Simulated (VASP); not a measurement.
SrVO3 (space group Pm-3m): the measured cell of entry 1512118 of the Crystallography Open Database is

```cif
data_O3SrV
_chemical_formula_sum 'Sr1 V1 O3'
_space_group_name_H-M_alt 'P 1'
_space_group_IT_number 1
_cell_length_a 3.84250
_cell_length_b 3.84250
_cell_length_c 3.84250
_cell_angle_alpha 90.000
_cell_angle_beta 90.000
_cell_angle_gamma 90.000
loop_
_space_group_symop_operation_xyz
  'x, y, z'
loop_
_atom_site_label
_atom_site_type_symbol
_atom_site_fract_x
_atom_site_fract_y
_atom_site_fract_z
_atom_site_occupancy
Sr1 Sr 0.00000 0.00000 0.00000 1
V1 V 0.50000 0.50000 0.50000 1
O1 O 0.50000 0.00000 0.50000 1
O2 O 0.00000 0.50000 0.50000 1
O3 O 0.50000 0.50000 0.00000 1
```

Level of theory: PBEsol GGA, VASP's PBE PAW potentials (set 64) (plane waves; VASP). Run with 520 eV cut-off, 9×9×9 Γ-centred mesh, tetrahedra with Blöchl corrections, potentials Sr_sv V_sv O.

The calculation is for a static lattice at zero pressure; the measurement, whose temperature isn't given here, holds thermal and zero-point expansion. The entry's conditions were not checked, so it may have been measured under pressure.

Task: How far does the relaxed conventional cell lie from the measured one?

Result: 
|  | measured | computed | difference |
|---|---|---|---|
| a (Å) | 3.842 | 3.815 | -0.7 % |
| V (Å³/atom) | 11.35 | 11.10 | -2.2 % |

The structure comes from a measured SrVO3 entry (Pm-3m) of the Crystallography Open Database, whose conditions weren't checked. It was relaxed first. Symmetry was kept, so distortions that lower it aren't found.
